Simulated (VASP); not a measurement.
The input files of a VASP run:

File POSCAR:
```
NbB2
1
    3.1110900000     0.0000000000     0.0000000000
   -1.5555450000     2.6942830000     0.0000000000
    0.0000000000     0.0000000000     3.3452100000
Nb B
1 2
Direct
  0.0000000000   0.0000000000   0.0000000000
  0.3333330000   0.6666670000   0.5000000000
  0.6666670000   0.3333330000   0.5000000000
```

INCAR:
```
SYSTEM = NbB2
PREC = Accurate
ENCUT = 520
EDIFF = 1E-6
NELM = 60
ALGO = Normal
LREAL = .FALSE.
LASPH = .TRUE.
ISMEAR = 1
SIGMA = 0.1
GGA = PE
LMAXMIX = 4
LWAVE = .FALSE.
LCHARG = .FALSE.
ISIF = 2
```

### KPOINTS
```
Automatic mesh
0
Gamma
9 9 7
0 0 0
```

POTCAR, in this order: B Nb_sv (PBE.64 set). Program: vasp_std.

Problem. What happens when VASP runs on this input?

Solution. There is a fault: POTCAR lists the elements in another order than POSCAR. The run ends without an error. Against the sound run, the pressure goes up by 383.91 GPa.

**standard output**
```
 POSCAR found type information on POSCAR NbB
 POSCAR found :  2 types and       3 ions
 Reading from existing POTCAR
 Reading from existing POTCAR
 WARNING: type information on POSCAR and POTCAR are incompatible
 POTCAR overwrites the type information in POSCAR
 typ   1 type information:  Nb B
 WARNING: type information on POSCAR and POTCAR are incompatible
 POTCAR overwrites the type information in POSCAR
 typ   2 type information:  B  Nb
 LDA part: xc-table for (Slater+PW92), standard interpolation
 POSCAR, INCAR and KPOINTS ok, starting setup
 WAVECAR not read
 entering main loop
       N       E                     dE             d eps       ncg     rms          rms(c)
DAV:   1     0.436389993271E+03    0.43639E+03   -0.17436E+04  1728   0.179E+03
DAV:   2     0.342154509784E+02   -0.40217E+03   -0.39272E+03  1848   0.726E+02
DAV:   3    -0.887478367305E+00   -0.35103E+02   -0.33750E+02  3364   0.166E+02
DAV:   4    -0.226465209297E+01   -0.13772E+01   -0.13458E+01  2344   0.298E+01
DAV:   5    -0.234837446562E+01   -0.83722E-01   -0.81331E-01  2976   0.632E+00    0.585E+01
DAV:   6    -0.150244349546E+01    0.84593E+00   -0.17016E+00  2656   0.104E+01    0.357E+01
DAV:   7    -0.140469178512E+01    0.97752E-01   -0.13504E+00  3094   0.848E+00    0.152E+00
DAV:   8    -0.138028517003E+01    0.24407E-01   -0.13236E-01  2352   0.318E+00    0.860E-01
DAV:   9    -0.137538898037E+01    0.48962E-02   -0.36429E-02  2592   0.179E+00    0.198E-01
DAV:  10    -0.137535143791E+01    0.37542E-04   -0.42873E-03  2206   0.642E-01    0.167E-01
DAV:  11    -0.137527607188E+01    0.75366E-04   -0.54794E-04  2760   0.229E-01    0.392E-02
DAV:  12    -0.137528165537E+01   -0.55835E-05   -0.30972E-05  2912   0.544E-02    0.603E-03
DAV:  13    -0.137528283317E+01   -0.11778E-05   -0.16738E-06  1520   0.156E-02    0.311E-03
DAV:  14    -0.137528300622E+01   -0.17305E-06   -0.52994E-07  1166   0.901E-03
   1 F= -.13752830E+01 E0= -.13756555E+01  d E =0.111746E-02
```

OUTCAR:
```
------------------------ aborting loop because EDIFF is reached ----------------------------------------
  FORCE on cell =-STRESS in cart. coord.  units (eV):
  Direction    XX          YY          ZZ          XY          YZ          ZX
  --------------------------------------------------------------------------------------
  Total       95.8832894     95.8832913      8.6605226      0.0000000     -0.0000000      0.0000000
  in kB     5478.6598173   5478.6599252    494.8522034      0.0000000     -0.0000000      0.0000000
  external PRESSURE =    3817.3906486 kB  Pullay stress =       0.0000000 kB
  volume of cell :       28.04
      direct lattice vectors                 reciprocal lattice vectors
     3.111090000  0.000000000  0.000000000     0.321430753  0.185578130  0.000000000
    -1.555545000  2.694283000  0.000000000     0.000000000  0.371156259  0.000000000
     0.000000000  0.000000000  3.345210000     0.000000000  0.000000000  0.298934895
 POSITION                                       TOTAL-FORCE (eV/Angst)
 -----------------------------------------------------------------------------------
      0.00000      0.00000      0.00000        -0.000000      0.000000      0.000000
     -0.00000      1.79619      1.67260        -0.000000     -0.000000      0.000000
      1.55555      0.89809      1.67260         0.000000      0.000000      0.000000
 -----------------------------------------------------------------------------------
    total drift:                                0.000000     -0.000000      0.000000
  FREE ENERGIE OF THE ION-ELECTRON SYSTEM (eV)
  ---------------------------------------------------
  free  energy   TOTEN  =        -1.3752830062 eV

  energy  without entropy=       -1.3764004631  energy(sigma->0) =       -1.37565549
```
(Selected blocks of OUTCAR.)

To mend it, use POTCAR Nb_sv B of the PBE.64 set.

The mended run (PBE GGA, plane waves, VASP's PBE PAW potentials (set 64)) converges, and its OSZICAR ends with
```
   1 F= -.25821958E+02 E0= -.25821759E+02  d E =-.596357E-03
```

The structure comes from a computed database's NbB2 entry (P6/mmm); how it stands against other phases isn't given here. The cell was not relaxed at this level. The electron count is odd and the run is not spin-polarised, which forces a metal.
